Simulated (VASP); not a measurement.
# Ta2CF2: single point with PBE+D3(BJ)

Slab: Ta2CF2, a slab with vacuum.

```xyz
5
Lattice="2.9782 0.0000 0.0000 -1.4891 2.5792 0.0000 0.0000 0.0000 34.0000" Properties=species:S:1:pos:R:3 pbc="T T T"
Ta    0.0000    1.7195   18.3510
Ta    1.4891    0.8597   15.6490
C     0.0000    0.0000   17.0000
F     0.0000    0.0000   19.7950
F     0.0000    0.0000   14.2050
```

The cell was built by a generator and needn't be a form met in nature.

* Program: VASP 6.6.1
* Task: single point
* Functional: PBE
* Dispersion: D3(BJ)
* Potentials or basis: VASP PAW PBE potentials, release 64 (Ta_pv, C, F)
* Cutoff: 520 eV
* k mesh: 15 × 15 × 1
* Occupations: gaussian, width 0.1 eV
* Spin: no spin polarisation
* Dipole correction: yes
* Further INCAR settings: ALGO = Fast; EDIFF = 1e-06; NBANDS = 28

```json
{"Largest force": "0.035 eV/Å", "Band gap on the k mesh": "none (metal or under the smearing width)", "Dispersion energy per atom": "-0.231 eV"}
```

Forces in eV/Å, atoms in the order of the input:
```
Ta   0.000  0.000  0.009
Ta   0.000  0.000 -0.009
C    0.000  0.000  0.000
F    0.000  0.000  0.035
F    0.000  0.000 -0.035
```

Levels at points of the mesh, in eV from the Fermi level:
| k point | band 17 | band 18 | band 19 | band 20 | band 21 | band 22 | band 23 | band 24 |
| --- | --- | --- | --- | --- | --- | --- | --- | --- |
| (0.00, 0.00, 0.00) | -3.85 | -3.85 | -2.54 | -0.41 | -0.41 | 1.11 | 1.31 | 1.31 |

Wall time 4 min on 1 thread of Intel(R) Xeon(R) Platinum 8375C CPU @ 2.90GHz (Ice Lake) (shared host), peak memory 0.49 GiB.

Spin-orbit coupling is left out, which matters for the levels of Ta.
